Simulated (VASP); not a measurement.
These are PBE GGA, VASP's PBE PAW potentials (set 64) (plane waves; VASP) values and carry that method's errors.

The input files of a VASP run:

### POSCAR
```
TiSe
1
    4.3158850000     0.0000000000     0.0000000000
   -2.1579420000     3.7376660000     0.0000000000
    0.0000000000     0.0000000000     7.0684230000
Ti Se
2 2
Direct
  0.6666670000   0.3333330000   0.0000000000
  0.3333330000   0.6666670000   0.5000000000
  0.6666670000   0.3333330000   0.6252000000
  0.3333330000   0.6666670000   0.1252000000
```

### INCAR
```
ALGO=Normal
EDIFF=1E-6
ENCUT=400
GGA=PE
ISIF=2
ISMEAR=0
KGAMMA=.True.
KSPACING=0.2
LASPH=.True.
LCHARG=.False.
LMAXMIX=4
LREAL=.False.
LWAVE=.False.
NELM=100
PREC=Accurate
SIGMA=0.05
SYSTEM=TiSe
```

POTCAR, in this order: Ti_sv Se (PBE.64 set). Program: vasp_std.

The run wrote:

### OUTCAR
```
 ion  position               nearest neighbor table
   1  0.667  0.333  0.000-   4 2.64   4 2.64   4 2.64   3 2.65
   2  0.333  0.667  0.500-   3 2.64   3 2.64   3 2.64   4 2.65
   3  0.667  0.333  0.625-   2 2.64   2 2.64   2 2.64   1 2.65
   4  0.333  0.667  0.125-   1 2.64   1 2.64   1 2.64   2 2.65
  LATTYP: Found a hexagonal cell.
 ALAT       =     4.3158850000
 C/A-ratio  =     1.6377690786
 Subroutine PRICEL returns:
 Original cell was already a primitive cell.
 Subroutine GETGRP returns: Found 12 space group operations
The static configuration has the point symmetry C_3v.
 The point group associated with its full space group is C_6v.
The dynamic configuration has the point symmetry C_3v.
 Subroutine INISYM returns: Found 12 space group operations
 Subroutine IBZKPT returns following result:
 Found     36 irreducible k-points:

 Following reciprocal coordinates:
            Coordinates               Weight
  0.000000  0.000000  0.000000      1.000000
  0.111111  0.000000  0.000000      6.000000
  0.222222  0.000000  0.000000      6.000000
  0.333333  0.000000  0.000000      6.000000
  0.444444  0.000000  0.000000      6.000000
  0.111111  0.111111  0.000000      6.000000
  0.222222  0.111111  0.000000     12.000000
  0.333333  0.111111  0.000000     12.000000
  0.444444  0.111111  0.000000      6.000000
  0.222222  0.222222  0.000000      6.000000
  0.333333  0.222222  0.000000     12.000000
  0.333333  0.333333  0.000000      2.000000
  0.000000  0.000000  0.200000      2.000000
  0.111111  0.000000  0.200000     12.000000
  0.222222  0.000000  0.200000     12.000000
  0.333333  0.000000  0.200000     12.000000
  0.444444  0.000000  0.200000     12.000000
  0.111111  0.111111  0.200000     12.000000
  0.222222  0.111111  0.200000     24.000000
  0.333333  0.111111  0.200000     24.000000
...
```

### OSZICAR
```
       N       E                     dE             d eps       ncg     rms          rms(c)
DAV:   1     0.345705789829E+03    0.34571E+03   -0.15891E+04  1672   0.137E+03
DAV:   2     0.225202807917E+02   -0.32319E+03   -0.31846E+03  1646   0.422E+02
DAV:   3    -0.232691905682E+02   -0.45789E+02   -0.45515E+02  2792   0.136E+02
DAV:   4    -0.275324423349E+02   -0.42633E+01   -0.42314E+01  2376   0.343E+01
DAV:   5    -0.278987378480E+02   -0.36630E+00   -0.36584E+00  2244   0.821E+00    0.120E+01
DAV:   6    -0.247371052305E+02    0.31616E+01   -0.45364E+01  2188   0.423E+01    0.557E+00
DAV:   7    -0.243182498183E+02    0.41886E+00   -0.58968E+00  2148   0.171E+01    0.210E+00
DAV:   8    -0.243154478657E+02    0.28020E-02   -0.24044E-01  2216   0.285E+00    0.648E-01
DAV:   9    -0.243167776501E+02   -0.13298E-02   -0.20986E-02  2218   0.120E+00    0.234E-01
DAV:  10    -0.243171658976E+02   -0.38825E-03   -0.89328E-03  2386   0.362E-01    0.113E-01
DAV:  11    -0.243169784457E+02    0.18745E-03   -0.21342E-03  2164   0.257E-01    0.428E-02
DAV:  12    -0.243170048216E+02   -0.26376E-04   -0.13630E-04  2066   0.850E-02    0.111E-02
DAV:  13    -0.243170097435E+02   -0.49220E-05   -0.19164E-05  2212   0.287E-02    0.510E-03
DAV:  14    -0.243170111839E+02   -0.14404E-05   -0.14493E-05  2016   0.206E-02    0.275E-03
DAV:  15    -0.243170104297E+02    0.75412E-06   -0.21327E-06  1506   0.884E-03
   1 F= -.24317010E+02 E0= -.24311792E+02  d E =-.104375E-01
```

**OUTCAR**
```
------------------------ aborting loop because EDIFF is reached ----------------------------------------
  FORCE on cell =-STRESS in cart. coord.  units (eV):
  Direction    XX          YY          ZZ          XY          YZ          ZX
  --------------------------------------------------------------------------------------
  Total       -6.1609990     -6.1609988     -5.8957909     -0.0000008     -0.0000000      0.0000000
  in kB      -86.5702824    -86.5702801    -82.8437540     -0.0000116     -0.0000000      0.0000000
  external PRESSURE =     -85.3281055 kB  Pullay stress =       0.0000000 kB
  volume of cell :      114.02
      direct lattice vectors                 reciprocal lattice vectors
     4.315885000  0.000000000  0.000000000     0.231702189  0.133773292  0.000000000
    -2.157942000  3.737666000  0.000000000     0.000000000  0.267546645  0.000000000
     0.000000000  0.000000000  7.068423000     0.000000000  0.000000000  0.141474272
 POSITION                                       TOTAL-FORCE (eV/Angst)
 -----------------------------------------------------------------------------------
      2.15794      1.24589      0.00000         0.000000     -0.000000     -0.242740
     -0.00000      2.49178      3.53421        -0.000000      0.000000     -0.242740
      2.15794      1.24589      4.41918         0.000000     -0.000000      0.242740
     -0.00000      2.49178      0.88497        -0.000000      0.000000      0.242740
 -----------------------------------------------------------------------------------
    total drift:                                0.000971     -0.000560     -0.000173
  FREE ENERGIE OF THE ION-ELECTRON SYSTEM (eV)
  ---------------------------------------------------
  free  energy   TOTEN  =       -24.3170104297 eV

  energy  without entropy=      -24.3065729542  energy(sigma->0) =      -24.31179169
```
(Selected blocks of OUTCAR.)

OUTCAR:
```
 val. band max:        4.0005408103   @ k =   0.4444   0.0000   0.4000

 cond. band min:       4.0425070392   @ k =   0.2222   0.1111   0.0000


 Fermi energy:         4.0379670522

 k-point     1 :       0.0000    0.0000    0.0000
  band No.  band energies     occupation
      1     -53.7812      2.00000
      2     -53.7810      2.00000
      3     -30.0730      2.00000
      4     -30.0600      2.00000
      5     -30.0551      2.00000
      6     -30.0551      2.00000
      7     -30.0531      2.00000
      8     -30.0531      2.00000
      9      -9.9766      2.00000
     10      -9.5903      2.00000
     11      -1.0526      2.00000
     12       0.3680      2.00000
     13       0.3681      2.00000
     14       0.3773      2.00000
     15       0.4402      2.00000
     16       0.4402      2.00000
     17       3.9218      1.99898
     18       3.9218      1.99898
     19       4.3116      0.00000
     20       4.3879      0.00000
     21       4.3879      0.00000
     22       4.5040      0.00000

 k-point     2 :       0.1111    0.0000    0.0000
  band No.  band energies     occupation
      1     -53.7811      2.00000
      2     -53.7809      2.00000
      3     -30.0726      2.00000
      4     -30.0602      2.00000
      5     -30.0562      2.00000
      6     -30.0554      2.00000
      7     -30.0544      2.00000
      8     -30.0534      2.00000
      9      -9.9384      2.00000
     10      -9.5715      2.00000
     11      -0.9725      2.00000
     12       0.1621      2.00000
     13       0.2950      2.00000
     14       0.3726      2.00000
     15       0.3982      2.00000
     16       0.4538      2.00000
     17       3.8174      2.00000
     18       3.9101      1.99970
     19       4.1554      0.00090
     20       4.4119      0.00000
     21       4.4851      0.00000
     22       4.8147      0.00000

 k-point     3 :       0.2222    0.0000    0.0000
  band No.  band energies     occupation
      1     -53.7811      2.00000
...
```

The structure was generated: TiSe was put into the wurtzite type (P6_3mc), which need not be its known phase. The cell was not relaxed at this level. The run was not spin-polarised, so magnetic states, which titanium's open d shell may favour, were not tried. In this run TiSe is a metal with partly filled bands: the "val. band max" and "cond. band min" are only the mesh's levels next to the Fermi energy, not the edges of a gap. The run is one of a series of settings (KGAMMA = .TRUE., KSPACING = 0.2, KPOINTS file removed against the base run), some of them coarse on purpose.
